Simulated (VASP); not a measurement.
All values below come from PBE GGA, VASP's PBE PAW potentials (set 64) (plane waves; VASP).

VASP input:

POSCAR:
```
CoSi2(111) slab
1
    3.7894947769     0.0000000000     0.0000000000
   -1.8947473885     3.2817987896    -0.0000000000
   -0.0000000000    -0.0000000000    24.2799654857
Si Co
6 3
Direct
  0.6666670000   0.3333330000   0.3407070000
  0.3333330000   0.6666670000   0.4681410000
  0.0000000000   0.0000000000   0.4044240000
  0.0000000000   0.0000000000   0.5955760000
  0.6666670000   0.3333330000   0.5318590000
  0.3333330000   0.6666670000   0.6592930000
  0.3333330000   0.6666670000   0.3725650000
  0.0000000000   0.0000000000   0.5000000000
  0.6666670000   0.3333330000   0.6274350000
```

**KPOINTS**
```
K-points
0
Gamma
 8 8 1
0 0 0
```

**INCAR**
```
SYSTEM = CoSi2(111) slab
PREC = Normal
ENCUT = 400
EDIFF = 1E-5
NELM = 100
ALGO = Normal
LREAL = .FALSE.
LASPH = .TRUE.
ISMEAR = 1
SIGMA = 0.1
GGA = PE
LMAXMIX = 4
LWAVE = .TRUE.
LCHARG = .FALSE.
NELMIN = 4
LDIPOL = .TRUE.
IDIPOL = 3
DIPOL = 0.5 0.5 0.5
IBRION = 2
ISIF = 2
NSW = 50
EDIFFG = -0.03
```

POTCAR, in this order: Si Co (PBE.64 set). Program: vasp_std.

**Question.** Estimate the energy per atom (σ→0), band gap (on the k-mesh).

**Answer.** 
```yaml
energy per atom (σ→0): -6.167 eV/atom
band gap (on the k-mesh): none (metal, semimetal or under 0.01 eV)
```

### OSZICAR
```
...
DAV:   1    -0.554995799243E+02   -0.27926E-03   -0.65601E-02   600   0.139E+00    0.897E-02
DAV:   2    -0.555009428651E+02   -0.13629E-02   -0.96894E-03   908   0.178E+00    0.344E-01
DAV:   3    -0.554999007856E+02    0.10421E-02   -0.36894E-03   946   0.128E+00    0.615E-02
DAV:   4    -0.554999152453E+02   -0.14460E-04   -0.21339E-04   772   0.134E-01    0.570E-02
DAV:   5    -0.554999222596E+02   -0.70143E-05   -0.11338E-04   844   0.148E-01    0.438E-02
DAV:   6    -0.554999119137E+02    0.10346E-04   -0.14898E-04   828   0.155E-01    0.302E-02
DAV:   7    -0.554999054610E+02    0.64527E-05   -0.34619E-05   526   0.774E-02
  12 F= -.55499905E+02 E0= -.55501672E+02  d E =-.605255E-03
```

The cell is a thin slab with vacuum, built from CoSi2 (fluorite): (111) face. The run is not spin-polarised, so no magnetic state was tried.
